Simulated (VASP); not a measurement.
These are PBE GGA, VASP's PBE PAW potentials (set 64) (plane waves; VASP 6.6.1) values and carry that method's errors.

A VASP calculation is set up with these files.

### KPOINTS
```
Regular mesh
0
G
 9 9 9
0 0 0
```

**INCAR**
```
# general
SYSTEM =SrO
PREC   =Accurate
ENCUT  =520
LREAL  =.False.
LASPH  =.True.

# electronic loop
EDIFF  =1E-7
NELM   =100
ALGO   =Normal
LMAXMIX=4

# smearing
ISMEAR =0
SIGMA  =0.05

# functional
GGA    =PE

# ions
ISIF   =2

# output
LWAVE  =.False.
LCHARG =.False.
```

POSCAR:
```
SrO
2.6534360
  0.0000000000   0.9999998555   0.9999998555
  0.9999998555   0.0000000000   0.9999998555
  0.9999998555   0.9999998555   0.0000000000
Sr O
1 1
Cartesian
  0.0000000000   0.0000000000   0.0000000000
  0.9999998555   0.9999998555   0.9999998555
```

POTCAR, in this order: Sr_sv O (PBE.64 set). Program: vasp_std.

What VASP printed:

### OSZICAR
```
       N       E                     dE             d eps       ncg     rms          rms(c)
DAV:   1     0.816332939571E+02    0.81633E+02   -0.86087E+03   840   0.129E+03
DAV:   2    -0.102326361282E+02   -0.91866E+02   -0.83958E+02  1140   0.249E+02
DAV:   3    -0.141260803856E+02   -0.38934E+01   -0.38616E+01  1124   0.512E+01
DAV:   4    -0.142313137812E+02   -0.10523E+00   -0.10519E+00  1220   0.756E+00
DAV:   5    -0.142318773203E+02   -0.56354E-03   -0.56353E-03  1096   0.646E-01    0.142E+01
DAV:   6    -0.121715549495E+02    0.20603E+01   -0.10929E+01   980   0.236E+01    0.172E+01
DAV:   7    -0.120333790310E+02    0.13818E+00   -0.72640E-01  1048   0.722E+00    0.958E+00
DAV:   8    -0.120246333387E+02    0.87457E-02   -0.14033E-01   876   0.421E+00    0.770E-01
DAV:   9    -0.120257561252E+02   -0.11228E-02   -0.11973E-02  1196   0.914E-01    0.232E-01
DAV:  10    -0.120264362178E+02   -0.68009E-03   -0.10112E-03   912   0.326E-01    0.889E-02
DAV:  11    -0.120265988493E+02   -0.16263E-03   -0.23188E-04   992   0.134E-01    0.541E-02
DAV:  12    -0.120266147634E+02   -0.15914E-04   -0.25071E-05   988   0.499E-02    0.337E-02
DAV:  13    -0.120266140059E+02    0.75741E-06   -0.35385E-06  1028   0.234E-02    0.347E-03
DAV:  14    -0.120266137985E+02    0.20747E-06   -0.46281E-07  1020   0.634E-03    0.113E-03
DAV:  15    -0.120266137917E+02    0.67453E-08   -0.38599E-08   568   0.202E-03
   1 F= -.12026614E+02 E0= -.12026614E+02  d E =-.204444E-23
```

OUTCAR:
```
------------------------ aborting loop because EDIFF is reached ----------------------------------------
  FORCE on cell =-STRESS in cart. coord.  units (eV):
  Direction    XX          YY          ZZ          XY          YZ          ZX
  --------------------------------------------------------------------------------------
  Total       -1.0045514     -1.0045514     -1.0045514      0.0000000      0.0000000     -0.0000000
  in kB      -43.0751779    -43.0751779    -43.0751779      0.0000000      0.0000000     -0.0000000
  external PRESSURE =     -43.0751779 kB  Pullay stress =       0.0000000 kB
  volume of cell :       37.36
      direct lattice vectors                 reciprocal lattice vectors
     0.000000000  2.653435616  2.653435616    -0.188434947  0.188434947  0.188434947
     2.653435616  0.000000000  2.653435616     0.188434947 -0.188434947  0.188434947
     2.653435616  2.653435616  0.000000000     0.188434947  0.188434947 -0.188434947
  FREE ENERGIE OF THE ION-ELECTRON SYSTEM (eV)
  ---------------------------------------------------
  free  energy   TOTEN  =       -12.0266137917 eV

  energy  without entropy=      -12.0266137917  energy(sigma->0) =      -12.02661379
```
(Selected blocks of OUTCAR.)

OUTCAR:
```
 val. band max:        1.2415582570   @ k =   0.0000   0.0000   0.0000

 cond. band min:       4.5845330386   @ k =   0.0000   0.0000   0.0000


 Fermi energy:         1.5787729708

 k-point     1 :       0.0000    0.0000    0.0000
  band No.  band energies     occupation
      1     -31.4992      2.00000
      2     -13.7299      2.00000
      3     -13.2196      2.00000
      4     -13.2196      2.00000
      5     -13.2196      2.00000
      6       1.2416      2.00000
      7       1.2416      2.00000
      8       1.2416      2.00000
      9       4.5845      0.00000
     10       7.2315      0.00000
     11       7.2315      0.00000
     12       7.2315      0.00000

 k-point     2 :       0.1111    0.0000    0.0000
  band No.  band energies     occupation
      1     -31.4888      2.00000
      2     -14.0732      2.00000
      3     -13.2274      2.00000
      4     -13.2274      2.00000
      5     -12.9038      2.00000
      6       0.8895      2.00000
      7       1.1087      2.00000
      8       1.1087      2.00000
      9       5.1240      0.00000
     10       7.1090      0.00000
     11       7.4491      0.00000
     12       7.4491      0.00000

 k-point     3 :       0.2222    0.0000    0.0000
  band No.  band energies     occupation
      1     -31.4623      2.00000
      2     -14.5426      2.00000
      3     -13.2471      2.00000
      4     -13.2471      2.00000
      5     -12.5037      2.00000
      6       0.2172      2.00000
      7       0.7998      2.00000
      8       0.7998      2.00000
      9       6.3247      0.00000
     10       7.0138      0.00000
     11       8.0515      0.00000
     12       8.0515      0.00000

 k-point     4 :       0.3333    0.0000    0.0000
  band No.  band energies     occupation
      1     -31.4319      2.00000
      2     -14.9145      2.00000
      3     -13.2691      2.00000
      4     -13.2691      2.00000
      5     -12.2109      2.00000
      6      -0.3753      2.00000
...
```

The compound is SrO in the rock salt structure. This cell is one point of a volume scan, at 1.06 of the reference volume.
